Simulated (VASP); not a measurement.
# GdPd3 with r2SCAN + rVV10 + U: from relaxation to properties, part 18 of 23

Aim: relax GdPd3 with r2SCAN + rVV10 + U, compute its properties on that cell and hold them against experiment. The start is a cell from a database of measured crystal structures.

VASP 6.6.1, plane waves and PAW; the level of theory is named at each step.

Still holding for the runs below: The magnetic order is the lowest of the few collinear ones that converged above; longer or canted patterns were not tried. The cell is doubled for it, so bands and modes from the zone boundary of the chemical cell fold onto Γ and the labels are those of the larger cell. DFT+U on an f shell has many metastable occupations, and no search among them was made.

So far. Step 10 (Band structure (r2SCAN + rVV10 + U)): There is no gap at this level. Step 11 (Density of states (r2SCAN + rVV10 + U)): The finer mesh and the other smearing move the Fermi level by +0.02 eV from the 7×7×7 run, a small shift, which tests the Fermi level alone. Of the states within 0.3 eV of the Fermi level, the largest shares in the PAW spheres are Pd d 45 %, Pd p 19 % and Pd s 6 %. The rest lies in smaller channels or between the spheres.

The database entry behind the starting cell differs from later determinations by our own check (about 0.3 % short), so it need not match the best structure at ambient conditions.

## (12) Zone-centre phonons (r2SCAN + rVV10 + U)

Level of this step: r2SCAN with rVV10, DFT+U (Gd f 5 eV), spin-polarised from an antiferromagnetic start; plane waves and PAW (Gd, Pd) (VASP).

Zone-centre modes test whether the atoms sit at a minimum within this cell. IBRION = 6 takes the force constants from differences of forces between displaced cells, so the forces must be tight.

The input, INCAR:

```
SYSTEM = GdPd3
PREC = Accurate
ENCUT = 450
EDIFF = 1E-08
NELM = 150
ISMEAR = 1
SIGMA = 0.2
LREAL = .FALSE.
ALGO = Normal
METAGGA = R2SCAN
LUSE_VDW = .TRUE.
IVDW_NL = 2
BPARAM = 11.95
CPARAM = 0.0093
LASPH = .TRUE.
NBANDS = 63
ISPIN = 2
MAGMOM = 6.857 -6.857 0 0 0 0 0 0
LDAU = .TRUE.
LDAUTYPE = 2
LDAUL = 3 -1
LDAUU = 5 0
LDAUJ = 0 0
LDAUPRINT = 1
LMAXMIX = 6
AMIX = 0.2
BMIX = 1E-04
AMIX_MAG = 0.8
BMIX_MAG = 1E-04
LORBIT = 11
LWAVE = .FALSE.
LCHARG = .FALSE.
KPAR = 8
IBRION = 6
NFREE = 2
POTIM = 0.015
ISIF = 2
NSW = 1
```

The input, POSCAR:

```
GdPd3
1.0
    8.2083815630      0.0000000000      0.0000000000
    4.1041907815      4.1041907815      0.0000000000
    4.1041907815      0.0000000000      4.1041907815
Gd Pd
2 6
Direct
    0.0000000000      0.0000000000      0.0000000000
    0.5000000000      0.0000000000      0.0000000000
    0.5000000000      0.5000000000      0.5000000000
    0.0000000000      0.5000000000      0.5000000000
    0.0000000000      0.0000000000      0.5000000000
    0.5000000000      0.0000000000      0.5000000000
    0.0000000000      0.5000000000      0.0000000000
    0.5000000000      0.5000000000      0.0000000000
```

The input, KPOINTS:

```
Automatic mesh
0
Gamma
7 7 7
0 0 0
```

The projector-augmented-wave data sets are Gd and Pd (PBE family, release 64).

Command:

```
> mpirun -np 8 vasp_std
```

Output:

```text
[... set-up lines as in an earlier step ...]
 entering main loop
       N       E                     dE             d eps       ncg     rms          rms(c)
Total rVV10 correction in eV:      2.6815386   121.6071383
Total rVV10 correction in eV:      2.6815386   121.6071383
Total rVV10 correction in eV:      2.6815386   121.6071383
Total rVV10 correction in eV:      2.6815386   121.6071383
Total rVV10 correction in eV:      2.6815386   121.6071383
Total rVV10 correction in eV:      2.6815386   121.6071383
Total rVV10 correction in eV:      2.6815386   121.6071383
Total rVV10 correction in eV:      2.6815386   121.6071383
DAV:   1     0.622307284781E+03    0.62231E+03   -0.35360E+04  8370   0.671E+03
DAV:   2    -0.871169963151E+02   -0.70942E+03   -0.64347E+03  9340   0.913E+02
DAV:   3    -0.225205788870E+03   -0.13809E+03   -0.12842E+03  8410   0.246E+02
DAV:   4    -0.241054694288E+03   -0.15849E+02   -0.15608E+02  9992   0.735E+01
DAV:   5    -0.243746469452E+03   -0.26918E+01   -0.26801E+01  9904   0.259E+01    0.874E+01
Total rVV10 correction in eV:      2.5997511   121.6071382
Total rVV10 correction in eV:      2.5997511   121.6071382
Total rVV10 correction in eV:      2.5997511   121.6071382
Total rVV10 correction in eV:      2.5997511   121.6071382
Total rVV10 correction in eV:      2.5997511   121.6071382
Total rVV10 correction in eV:      2.5997511   121.6071382
Total rVV10 correction in eV:      2.5997511   121.6071382
Total rVV10 correction in eV:      2.5997511   121.6071382
DAV:   6    -0.221585355986E+03    0.22161E+02   -0.44073E+01  7877   0.296E+02    0.779E+01
Total rVV10 correction in eV:      2.5973506   121.6071382
Total rVV10 correction in eV:      2.5973506   121.6071382
Total rVV10 correction in eV:      2.5973506   121.6071382
Total rVV10 correction in eV:      2.5973506   121.6071382
Total rVV10 correction in eV:      2.5973506   121.6071382
Total rVV10 correction in eV:      2.5973506   121.6071382
Total rVV10 correction in eV:      2.5973506   121.6071382
Total rVV10 correction in eV:      2.5973506   121.6071382
DAV:   7    -0.223337873890E+03   -0.17525E+01   -0.97937E+00  9936   0.516E+01    0.633E+01
Total rVV10 correction in eV:      2.6028896   121.6079557
Total rVV10 correction in eV:      2.6028896   121.6079557
Total rVV10 correction in eV:      2.6028896   121.6079557
Total rVV10 correction in eV:      2.6028896   121.6079557
Total rVV10 correction in eV:      2.6028896   121.6079557
Total rVV10 correction in eV:      2.6028896   121.6079557
Total rVV10 correction in eV:      2.6028896   121.6079557
Total rVV10 correction in eV:      2.6028896   121.6079557
DAV:   8    -0.223539145281E+03   -0.20127E+00   -0.33037E+00  9360   0.374E+01    0.426E+01
Total rVV10 correction in eV:      2.5902433   121.6082819
Total rVV10 correction in eV:      2.5902433   121.6082819
Total rVV10 correction in eV:      2.5902433   121.6082819
Total rVV10 correction in eV:      2.5902433   121.6082819
Total rVV10 correction in eV:      2.5902433   121.6082819
Total rVV10 correction in eV:      2.5902433   121.6082819
Total rVV10 correction in eV:      2.5902433   121.6082819
Total rVV10 correction in eV:      2.5902433   121.6082819
DAV:   9    -0.223495719465E+03    0.43426E-01   -0.12928E+00  9800   0.649E+00    0.328E+01
Total rVV10 correction in eV:      2.5818005   121.6071640
Total rVV10 correction in eV:      2.5818005   121.6071640
Total rVV10 correction in eV:      2.5818005   121.6071640
Total rVV10 correction in eV:      2.5818005   121.6071640
Total rVV10 correction in eV:      2.5818005   121.6071640
Total rVV10 correction in eV:      2.5818005   121.6071640
Total rVV10 correction in eV:      2.5818005   121.6071640
Total rVV10 correction in eV:      2.5818005   121.6071640
DAV:  10    -0.223486486611E+03    0.92329E-02   -0.35825E-01  9306   0.767E+00    0.176E+01
Total rVV10 correction in eV:      2.5759616   121.6071382
Total rVV10 correction in eV:      2.5759616   121.6071382
Total rVV10 correction in eV:      2.5759616   121.6071382
Total rVV10 correction in eV:      2.5759616   121.6071382
Total rVV10 correction in eV:      2.5759616   121.6071382
Total rVV10 correction in eV:      2.5759616   121.6071382
Total rVV10 correction in eV:      2.5759616   121.6071382
Total rVV10 correction in eV:      2.5759616   121.6071382
DAV:  11    -0.223527865099E+03   -0.41378E-01   -0.12147E-01  9752   0.458E+00    0.159E+01
Total rVV10 correction in eV:      2.5794819   121.6071382
Total rVV10 correction in eV:      2.5794819   121.6071382
Total rVV10 correction in eV:      2.5794819   121.6071382
Total rVV10 correction in eV:      2.5794819   121.6071382
Total rVV10 correction in eV:      2.5794819   121.6071382
Total rVV10 correction in eV:      2.5794819   121.6071382
Total rVV10 correction in eV:      2.5794819   121.6071382
Total rVV10 correction in eV:      2.5794819   121.6071382
DAV:  12    -0.223541213426E+03   -0.13348E-01   -0.62740E-02  9408   0.158E+00    0.106E+01
Total rVV10 correction in eV:      2.5799239   121.6071382
Total rVV10 correction in eV:      2.5799239   121.6071382
Total rVV10 correction in eV:      2.5799239   121.6071382
Total rVV10 correction in eV:      2.5799239   121.6071382
Total rVV10 correction in eV:      2.5799239   121.6071382
Total rVV10 correction in eV:      2.5799239   121.6071382
Total rVV10 correction in eV:      2.5799239   121.6071382
Total rVV10 correction in eV:      2.5799239   121.6071382
DAV:  13    -0.223543084459E+03   -0.18710E-02   -0.11949E-02  9868   0.121E+00    0.849E+00
Total rVV10 correction in eV:      2.5795380   121.6071382
Total rVV10 correction in eV:      2.5795380   121.6071382
Total rVV10 correction in eV:      2.5795380   121.6071382
Total rVV10 correction in eV:      2.5795380   121.6071382
Total rVV10 correction in eV:      2.5795380   121.6071382
Total rVV10 correction in eV:      2.5795380   121.6071382
Total rVV10 correction in eV:      2.5795380   121.6071382
Total rVV10 correction in eV:      2.5795380   121.6071382
DAV:  14    -0.223543015414E+03    0.69045E-04   -0.18186E-03  9230   0.473E-01    0.531E+00
Total rVV10 correction in eV:      2.5790429   121.6071382
Total rVV10 correction in eV:      2.5790429   121.6071382
Total rVV10 correction in eV:      2.5790429   121.6071382
Total rVV10 correction in eV:      2.5790429   121.6071382
Total rVV10 correction in eV:      2.5790429   121.6071382
Total rVV10 correction in eV:      2.5790429   121.6071382
Total rVV10 correction in eV:      2.5790429   121.6071382
Total rVV10 correction in eV:      2.5790429   121.6071382
DAV:  15    -0.223543104690E+03   -0.89276E-04   -0.88282E-04  9562   0.586E-01    0.189E+00
[...]
Total rVV10 correction in eV:      2.5786041   121.6071383
Total rVV10 correction in eV:      2.5786041   121.6071383
Total rVV10 correction in eV:      2.5786041   121.6071383
Total rVV10 correction in eV:      2.5786041   121.6071383
DAV:   2    -0.223542211641E+03   -0.30198E-01   -0.20788E-01 29906   0.458E+00    0.140E-01
Total rVV10 correction in eV:      2.5786046   121.6071383
Total rVV10 correction in eV:      2.5786046   121.6071383
Total rVV10 correction in eV:      2.5786046   121.6071383
Total rVV10 correction in eV:      2.5786046   121.6071383
Total rVV10 correction in eV:      2.5786046   121.6071383
Total rVV10 correction in eV:      2.5786046   121.6071383
Total rVV10 correction in eV:      2.5786046   121.6071383
Total rVV10 correction in eV:      2.5786046   121.6071383
DAV:   3    -0.223542513342E+03   -0.30170E-03   -0.33819E-03 21842   0.281E-01    0.114E-01
Total rVV10 correction in eV:      2.5786054   121.6071383
Total rVV10 correction in eV:      2.5786054   121.6071383
Total rVV10 correction in eV:      2.5786054   121.6071383
Total rVV10 correction in eV:      2.5786054   121.6071383
Total rVV10 correction in eV:      2.5786054   121.6071383
Total rVV10 correction in eV:      2.5786054   121.6071383
Total rVV10 correction in eV:      2.5786054   121.6071383
Total rVV10 correction in eV:      2.5786054   121.6071383
DAV:   4    -0.223542520927E+03   -0.75846E-05   -0.43048E-04 31376   0.154E-01    0.104E-01
Total rVV10 correction in eV:      2.5786122   121.6071383
Total rVV10 correction in eV:      2.5786122   121.6071383
Total rVV10 correction in eV:      2.5786122   121.6071383
Total rVV10 correction in eV:      2.5786122   121.6071383
Total rVV10 correction in eV:      2.5786122   121.6071383
Total rVV10 correction in eV:      2.5786122   121.6071383
Total rVV10 correction in eV:      2.5786122   121.6071383
Total rVV10 correction in eV:      2.5786122   121.6071383
DAV:   5    -0.223542406104E+03    0.11482E-03   -0.20541E-04 19273   0.497E-02    0.613E-02
Total rVV10 correction in eV:      2.5786234   121.6071383
Total rVV10 correction in eV:      2.5786234   121.6071383
Total rVV10 correction in eV:      2.5786234   121.6071383
Total rVV10 correction in eV:      2.5786234   121.6071383
Total rVV10 correction in eV:      2.5786234   121.6071383
Total rVV10 correction in eV:      2.5786234   121.6071383
Total rVV10 correction in eV:      2.5786234   121.6071383
Total rVV10 correction in eV:      2.5786234   121.6071383
DAV:   6    -0.223542407711E+03   -0.16070E-05   -0.33511E-04 24484   0.695E-02    0.296E-02
Total rVV10 correction in eV:      2.5786236   121.6071383
Total rVV10 correction in eV:      2.5786236   121.6071383
Total rVV10 correction in eV:      2.5786236   121.6071383
Total rVV10 correction in eV:      2.5786236   121.6071383
Total rVV10 correction in eV:      2.5786236   121.6071383
Total rVV10 correction in eV:      2.5786236   121.6071383
Total rVV10 correction in eV:      2.5786236   121.6071383
Total rVV10 correction in eV:      2.5786236   121.6071383
DAV:   7    -0.223542407005E+03    0.70585E-06   -0.19356E-05 26316   0.272E-02    0.202E-02
Total rVV10 correction in eV:      2.5786239   121.6071383
Total rVV10 correction in eV:      2.5786239   121.6071383
Total rVV10 correction in eV:      2.5786239   121.6071383
Total rVV10 correction in eV:      2.5786239   121.6071383
Total rVV10 correction in eV:      2.5786239   121.6071383
Total rVV10 correction in eV:      2.5786239   121.6071383
Total rVV10 correction in eV:      2.5786239   121.6071383
Total rVV10 correction in eV:      2.5786239   121.6071383
DAV:   8    -0.223542404651E+03    0.23537E-05   -0.47348E-06 28537   0.109E-02    0.130E-02
Total rVV10 correction in eV:      2.5786241   121.6071383
Total rVV10 correction in eV:      2.5786241   121.6071383
Total rVV10 correction in eV:      2.5786241   121.6071383
Total rVV10 correction in eV:      2.5786241   121.6071383
Total rVV10 correction in eV:      2.5786241   121.6071383
Total rVV10 correction in eV:      2.5786241   121.6071383
Total rVV10 correction in eV:      2.5786241   121.6071383
Total rVV10 correction in eV:      2.5786241   121.6071383
DAV:   9    -0.223542402728E+03    0.19233E-05   -0.59195E-06 21552   0.921E-03    0.697E-03
Total rVV10 correction in eV:      2.5786240   121.6071383
Total rVV10 correction in eV:      2.5786240   121.6071383
Total rVV10 correction in eV:      2.5786240   121.6071383
Total rVV10 correction in eV:      2.5786240   121.6071383
Total rVV10 correction in eV:      2.5786240   121.6071383
Total rVV10 correction in eV:      2.5786240   121.6071383
Total rVV10 correction in eV:      2.5786240   121.6071383
Total rVV10 correction in eV:      2.5786240   121.6071383
DAV:  10    -0.223542402755E+03   -0.27085E-07   -0.35094E-06 27995   0.860E-03    0.614E-03
Total rVV10 correction in eV:      2.5786245   121.6071383
Total rVV10 correction in eV:      2.5786245   121.6071383
Total rVV10 correction in eV:      2.5786245   121.6071383
Total rVV10 correction in eV:      2.5786245   121.6071383
Total rVV10 correction in eV:      2.5786245   121.6071383
Total rVV10 correction in eV:      2.5786245   121.6071383
Total rVV10 correction in eV:      2.5786245   121.6071383
Total rVV10 correction in eV:      2.5786245   121.6071383
DAV:  11    -0.223542402773E+03   -0.18379E-07   -0.38630E-07 24309   0.294E-03    0.343E-03
Total rVV10 correction in eV:      2.5786246   121.6071383
Total rVV10 correction in eV:      2.5786246   121.6071383
Total rVV10 correction in eV:      2.5786246   121.6071383
Total rVV10 correction in eV:      2.5786246   121.6071383
Total rVV10 correction in eV:      2.5786246   121.6071383
Total rVV10 correction in eV:      2.5786246   121.6071383
Total rVV10 correction in eV:      2.5786246   121.6071383
Total rVV10 correction in eV:      2.5786246   121.6071383
DAV:  12    -0.223542402818E+03   -0.44343E-07   -0.72719E-08 24821   0.178E-03    0.178E-03
Total rVV10 correction in eV:      2.5786248   121.6071383
Total rVV10 correction in eV:      2.5786248   121.6071383
Total rVV10 correction in eV:      2.5786248   121.6071383
Total rVV10 correction in eV:      2.5786248   121.6071383
Total rVV10 correction in eV:      2.5786248   121.6071383
Total rVV10 correction in eV:      2.5786248   121.6071383
Total rVV10 correction in eV:      2.5786248   121.6071383
Total rVV10 correction in eV:      2.5786248   121.6071383
DAV:  13    -0.223542402836E+03   -0.17957E-07   -0.58875E-08 20014   0.120E-03    0.574E-04
Total rVV10 correction in eV:      2.5786249   121.6071383
Total rVV10 correction in eV:      2.5786249   121.6071383
Total rVV10 correction in eV:      2.5786249   121.6071383
Total rVV10 correction in eV:      2.5786249   121.6071383
Total rVV10 correction in eV:      2.5786249   121.6071383
Total rVV10 correction in eV:      2.5786249   121.6071383
Total rVV10 correction in eV:      2.5786249   121.6071383
Total rVV10 correction in eV:      2.5786249   121.6071383
DAV:  14    -0.223542402834E+03    0.20391E-08   -0.87833E-09 11151   0.968E-04
Total rVV10 correction in eV:      2.5786249   121.6071383
Total rVV10 correction in eV:      2.5786249   121.6071383
Total rVV10 correction in eV:      2.5786249   121.6071383
Total rVV10 correction in eV:      2.5786249   121.6071383
Total rVV10 correction in eV:      2.5786249   121.6071383
Total rVV10 correction in eV:      2.5786249   121.6071383
Total rVV10 correction in eV:      2.5786249   121.6071383
Total rVV10 correction in eV:      2.5786249   121.6071383
Total rVV10 correction in eV:      2.5786249   121.6071383
Total rVV10 correction in eV:      2.5786249   121.6071383
Total rVV10 correction in eV:      2.5786249   121.6071383
Total rVV10 correction in eV:      2.5786249   121.6071383
Total rVV10 correction in eV:      2.5786249   121.6071383
Total rVV10 correction in eV:      2.5786249   121.6071383
Total rVV10 correction in eV:      2.5786249   121.6071383
Total rVV10 correction in eV:      2.5786249   121.6071383
   7 F= -.22354240E+03 E0= -.22354551E+03  d E =0.931980E-02  mag=     0.0000
 Finite differences progress:
  Degree of freedom:   3/  3
  Displacement:        2/  2
  Total:               6/  6
```

Elapsed: 44 min, on 8 MPI ranks of Intel Xeon 6975P-C (Granite Rapids), shared host; peak memory 11 GiB.

(Continued in part 19 of 23.)

[Lines on the potential files, build, host, timing and source positions are cut from VASP's logs without a mark.]

[Logs are printed without paths, hosts, clocks, repeated set-up lines and the standing remarks that a program may print on its own settings, such as how far it seeks lower states.]

[Hosts, paths, dates, database ids (printed as entryN), source tags and the programs' standing remarks are cut or masked in the printed files.]

[A measured line is paired with the nearest computed mode of its activity, which favours agreement.]

[In band tables of VASP the shares of atoms and orbitals are scaled to a sum of 1 inside the atoms' spheres.]
